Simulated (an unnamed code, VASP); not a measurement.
# BaCaH2Br2: VASP beside the unnamed code, part 2 of 2

Aim: how closely do two programs agree when they are given the same cell, functional and k mesh? The cell is invented: As first built, before any earlier steps moved the atoms or strained the cell (in the runner's words): Ba for half of the Ca in the CaHBr structure of space group P4/nmm. It may not be a known or stable phase. The two relaxations start from unlike cells of this crystal (the structure described is the unnamed code's start), so only their ends are compared.

VASP 6.6.1 and the unnamed code.

So far: Set-up; VASP: relaxation of cell and atoms, PBEsol.

## Step 3: unnamed code: relaxation of cell and atoms, PBEsol

Level of this step: the unnamed code beside VASP: Kohn-Sham DFT, plane waves, PBEsol (unnamed code).

The unnamed code runs on its default PAW (the set named soft_2) files.

Its own start cell and the same functional, mesh and smearing now go to the unnamed code, which takes its cutoff from its data sets.

Contents of input.yaml:

```yaml
crystal:
  lattice:
    - [3.9964755878, 0.0, 0.0]
    - [0.0, 3.9964755878, 0.0]
    - [0.0, 0.0, 8.6222532938]
  atoms:
    - { symbol: Ba, position: [0.0, 0.5, 0.15678467] }
    - { symbol: Ca, position: [0.5, 0.0, 0.84321533] }
    - { symbol: H, position: [0.5, 0.5, 0.0] }
    - { symbol: H, position: [0.0, 0.0, 0.0] }
    - { symbol: Br, position: [0.0, 0.5, 0.68083718] }
    - { symbol: Br, position: [0.5, 0.0, 0.31916282] }
kpoints:
  mp_grid: { grid: [6, 6, 4] }
scf:
  occupations: { method: gaussian, width: 0.03 }
hamiltonian:
  xc: pbesol
output:
  forces: true
  stress: true
relax:
  f_tol: 0.02
  max_steps: 60
  cell: {}
```

On the command line:

```bash
$ dft run input.yaml --threads 2 --pin off --max-ram 4096MiB --backend cpu --events-out ev --progress --plain --runs-dir out
```

Numbers of over 12 decimals in the logs are rounded to 6 here.

Output:

```text
Engine: dft, aarch64-unknown-linux-gnu
Pseudopotentials: kind: paw
Pseudopotential: Ba, paw, valence charge 10, recommended cutoff 420 eV (normal), Ba.paw
Pseudopotential: Ca, paw, valence charge 10, recommended cutoff 420 eV (normal), Ca.paw
Pseudopotential: H, paw, valence charge 1, recommended cutoff 420 eV (normal), H.paw
Pseudopotential: Br, paw, valence charge 7, recommended cutoff 420 eV (normal), Br.paw
Functional definition: PBEsol
  exchange = pbesol_x
  correlation = pbesol_c
Crystal: 6 atoms, lattice volume = 137.713 Å³
Basis set: ecut = 420 eV, 2709 PW (Γ), exchange–correlation on 54×54×120 points (8 copies of the dense FFT grid, shifted against one another)
Bands: 24, of which v1, the nominal top of the filled ones, is band 18 counted from 1 (17 counted from 0)
Symmetry: 8 space group operations
Space group: P4mm (ITA 99), of the structure as read, at distance tolerance 5.2e-5 Å
k-points: 30 of 144 (time reversal used)
Non-local potential: Ba, projectors of the file, l = 0: 3, l = 1: 2, l = 2: 2, l = 3: 2
Non-local potential: Ca, projectors of the file, l = 0: 3, l = 1: 2, l = 2: 2
Non-local potential: H, projectors of the file, l = 0: 2, l = 1: 1
Non-local potential: Br, projectors of the file, l = 0: 2, l = 1: 2, l = 2: 2
PAW form: soft (Blöchl's): semilocal exchange-correlation on the pseudo side does not see the compensation charge
PAW frozen core: Ba, regenerated for the run's functional, and the local potential with it (the file was generated under x = pbe(κ = 0.804, μ = 0.219515), c = pbe(β = 0.066725))
PAW frozen core: Ca, regenerated for the run's functional, and the local potential with it (the file was generated under x = pbe(κ = 0.804, μ = 0.219515), c = pbe(β = 0.066725))
PAW frozen core: Br, regenerated for the run's functional, and the local potential with it (the file was generated under x = pbe(κ = 0.804, μ = 0.219515), c = pbe(β = 0.066725))
PAW one-centre angular grid: Ba, 194 points (default); XC on 64 Gauss nodes
PAW one-centre angular grid: Ca, 110 points (default); XC on 64 Gauss nodes
PAW one-centre angular grid: H, 110 points (default); XC on 64 Gauss nodes
PAW one-centre angular grid: Br, 110 points (default); XC on 64 Gauss nodes
Initial density: superposition of atomic densities (neutral atoms: chi_scale 0, normalization atom), corrected by the library's trained network
Initial wavefunctions: pseudopotential atomic-orbital guess
Functional: x = pbesol(κ = 0.804, μ = 0.123457), c = pbesol(β = 0.046)
SCF iter   1: F=—  HF=-13168.458112 eV  |F-HF|=—  |Δ(HF+E_count)|=         —  Δρ=4.65e-3  dr2=2.71e-2  ethr=1.77e-3  ⟨swp⟩=10.3  Hψ=4879  notcnv=0
preconditioner: auto → Resta (q_TF=auto, 2.182 Å⁻¹)  ε∞=3.4  [insulator: Δε(μ)=3.481 eV  Ē_g=10.506 eV  σ=0.030 eV  W_gap=1.00  n_scr=24 (ndim 8)  ℏωp=16.1 eV  f_vac=0.022  D(μ)=0.00/eV (n_scr^D=0)  ε∞_Penn≈3.4]
SCF iter   2: F=—  HF=-13168.452431 eV  |F-HF|=—  |Δ(HF+E_count)|=   5.68e-3  Δρ=2.16e-3  dr2=6.18e-3  ethr=7.52e-5  ⟨swp⟩=2.1  Hψ=1388  notcnv=0  defer=41
SCF iter   3: F=—  HF=-13168.451408 eV  |F-HF|=—  |Δ(HF+E_count)|=   1.02e-3  Δρ=3.73e-4  dr2=3.12e-4  ethr=1.72e-5  ⟨swp⟩=2.0  Hψ=1008  notcnv=0  defer=41
SCF iter   4: F=—  HF=-13168.451403 eV  |F-HF|=—  |Δ(HF+E_count)|=   4.45e-6  Δρ=1.57e-4  dr2=3.14e-5  ethr=8.66e-7  ⟨swp⟩=2.0  Hψ=1041  notcnv=0  defer=41
SCF iter   5: F=—  HF=-13168.451421 eV  |F-HF|=—  |Δ(HF+E_count)|=   1.77e-5  Δρ=3.22e-5  dr2=2.41e-6  ethr=8.73e-8  ⟨swp⟩=2.0  Hψ=1023  notcnv=0  defer=41
SCF iter   6: F=—  HF=-13168.451422 eV  |F-HF|=—  |Δ(HF+E_count)|=   8.25e-7  Δρ=8.24e-6  dr2=1.59e-7  ethr=6.70e-9  ⟨swp⟩=2.0  Hψ=1072  notcnv=0  defer=41
SCF iter   7: F=-13168.451422 eV  HF=-13168.451422 eV  |F-HF|=9.09e-9  |Δ(HF+E_count)|=   1.20e-7  Δρ=1.89e-6  dr2=6.27e-9  ethr=2.78e-10  ⟨swp⟩=5.0  Hψ=2640  notcnv=0
SCF 1 converged in 7 iterations: F = -13168.451422 eV  dr2 = 6.27e-9
  greatest PAW one-centre occupation: 0.995 electrons in one spin orbital (limit 2), on the Ca atom at site 1 (counted from 0), in its partial waves of l = 0
relax step   1: F+E_penalty+E_count = -13168.45142177 eV  Δ(F+E_penalty+E_count) = +0.000e0 eV  max|allowed force component| = 9.557e-1 eV/Å  Δτ_max = 0.0000 Å  P = +1.676 GPa  Ω = 137.713 Å³  (7 SCF iters, dr2 threshold 1.00e-7 eV, accepted)
[...]
relax step   9: F+E_penalty+E_count = -13168.82433668 eV  Δ(F+E_penalty+E_count) = -7.090e-4 eV  max|allowed force component| = 3.963e-2 eV/Å  Δτ_max = 0.0132 Å  P = -0.209 GPa  Ω = 127.627 Å³  energy of the carried Pulay correction = +2.078e-3 eV  (5 SCF iters, dr2 threshold 1.49e-7 eV, accepted)
[...]
relax step  10: F+E_penalty+E_count = -13168.82414064 eV  Δ(F+E_penalty+E_count) = +1.960e-4 eV  max|allowed force component| = 7.780e-2 eV/Å  Δτ_max = 0.0238 Å  P = +0.180 GPa  Ω = 126.451 Å³  energy of the carried Pulay correction = +2.331e-3 eV  (5 SCF iters, dr2 threshold 1.42e-7 eV, rejected (line search))
[...]
relax step  11: F+E_penalty+E_count = -13168.82518178 eV  Δ(F+E_penalty+E_count) = -8.451e-4 eV  max|allowed force component| = 3.374e-3 eV/Å  Δτ_max = 0.0105 Å  P = -0.014 GPa  Ω = 127.059 Å³  energy of the carried Pulay correction = +2.200e-3 eV  (7 SCF iters, accepted)
[...]
relax step  12: F+E_penalty+E_count = -13168.82542684 eV  Δ(F+E_penalty+E_count) = -2.451e-4 eV  max|allowed force component| = 3.486e-3 eV/Å  Δτ_max = 0.0000 Å  P = -0.014 GPa  Ω = 127.059 Å³  stress off target by 3.46e-2 GPa  SCF on the basis re-selected at this cell (its energy is not comparable with the rows above)  (5 SCF iters)
basis re-selected at this cell: Δ(F+E_penalty+E_count) = -2.451e-4 eV, ΔP = +0.000 GPa vs the last step (what re-selecting the basis moved, of the pressure what is left beyond the Pulay correction that the steps carried, after the strain that the cell walked since its last selection, with what the two solves' SCF thresholds leave and, on support functions, any second-order correction that the steps lacked; it is no measure of the basis error at this ecutwfc). The dense FFT grid was sized anew with the basis: this SCF ran on 30×30×48 points, the steps before it on 27×27×60, so part of this shift can come from that change (see relax.cell in the input reference). [rest of the remark cut]
SCF converged after 5 iterations
Free energy (F): -13168.825427 eV
Harris-Foulkes:  -13168.825427 eV  (|F-HF|=0.00e0)
Internal energy: -13168.825427 eV  (E = F + TS)
E sigma→0 (E₀):  -13168.825427 eV
Fermi energy:    6.967814 eV
--- Per-component energies (eV) ---
  E_band       = -209.669174
  E_kinetic    = 741.645665
  E_local      = -1387.784050  (includes V_loc(G=0)·N_el)
  E_nonlocal   = 266.550725
  E_hartree    = 417.870228
  E_xc         = -845.805625
  E_vxc        = -539.751143  (∫ρ·V_xc dr)
  E_paw        = -10383.676709  (= ΣΔE_a)
  E_vpaw       = -126.068539  (= ΣTr[D̂ρ^β])
  E_aug_tail   = -0.002287  (compensation charges beyond the density's cutoff)
  E_ewald      = -1978.078142
  E_core_change = 0.454768  (= ΣΔE_core)
  E_smearing   = -0.000000  (= −TS)
  E_closure    = 0.000000  (closes the sum)
  Σ components = -13168.825427   (vs F -13168.825427, Δ=0.00e0)
--- Forces (eV/Å), atoms counted from 1 ---
  atom   1  Ba    -0.00000000     0.00000000    -0.00348577
  atom   2  Ca     0.00000000     0.00000000     0.00266566
  atom   3  H      0.00000000     0.00000000    -0.00003280
  atom   4  H     -0.00000000    -0.00000000    -0.00003280
  atom   5  Br     0.00000000     0.00000000     0.00236228
  atom   6  Br    -0.00000000    -0.00000000    -0.00147759
  max |Σ_I F_I| component: 1.02e-6 eV/Å
--- Stress (GPa, compression-positive) ---
       -0.003717       0.000000      -0.000000
        0.000000      -0.003717      -0.000000
       -0.000000      -0.000000      -0.034631
  P = ⅓ Tr σ = -0.0140 GPa (-0.140 kbar)
--- Relaxed structure (11 steps of the walk, 10 accepted, 1 SCFs on fresh bases) ---
  F+E_penalty+E_count = -13168.82542684 eV   max|allowed force component| = 3.486e-3 eV/Å   (the final SCF, on the basis selected at the relaxed cell)
  cell:  # Å, volume = 127.0591 Å³
    - [4.211237, 0, -1.1339358269480094e-16]
    - [0, 4.211237, 0]
    - [-2.446426033154488e-16, 0, 7.164511]
  atoms:
    - { symbol: Ba, position: [1.4077688005996834e-17, 0.5, 0.190369] }
    - { symbol: Ca, position: [0.5, 0, 0.812270] }
    - { symbol: H, position: [0.5, 0.5, -0.018074] }
    - { symbol: H, position: [-7.576031209636528e-18, 0, -0.018074] }
    - { symbol: Br, position: [-5.908871517968216e-18, 0.5, 0.666741] }
    - { symbol: Br, position: [0.5, 0, 0.366768] }
```

Run time: 50 s. Hardware: 2 threads of Arm Neoverse V2, shared host; peak memory 0.41 GiB.

In the SCF lines HF is the Harris–Foulkes energy and dr2 the Hartree energy of the density residual, in eV; the loop may stop once dr2 is under the threshold and the program's other checks hold. Hψ counts applications of the Hamiltonian.

## Step 4: Comparison

Known differences besides the potentials themselves: the cutoff is 420 eV in the unnamed code and 500 eV in VASP; the unnamed code makes its cores anew for this functional, VASP keeps those of its PBE data sets; the unnamed code adds a Pulay correction to the stress that steers its cell, VASP none. Total energies have different zeros and are not compared.

Both answers:

```csv
quantity,unnamed code,VASP,difference
volume (Å³),127.06,128.16,-0.86 %
"edge a after relaxation, in the typed setting (Å)",4.211,4.219,-0.19 %
"edge c after relaxation, in the typed setting (Å)",7.165,7.199,-0.48 %
```

## Step 5: Summary of results

```
difference in volume (relaxation of cell and atoms, PBEsol) : -0.86 %
```

In words: The difference in volume is -0.86 % (relaxation of cell and atoms, PBEsol), within the 1.2 % picked in this series as the mark of a large difference, as far as the stopping tolerances let one tell. How closely two codes agree says nothing of how well the functional describes the real material.

[Lines on the potential files, build, host, timing and source positions are cut from VASP's logs without a mark.]

[Logs are printed without paths, hosts, clocks, repeated set-up lines and the standing remarks that a program may print on its own settings, such as how far it seeks lower states.]

[Hosts, paths, dates, database ids (printed as entryN), source tags and the programs' standing remarks are cut or masked in the printed files.]

[VASP runs that did not converge can be left out without a line of their own.]
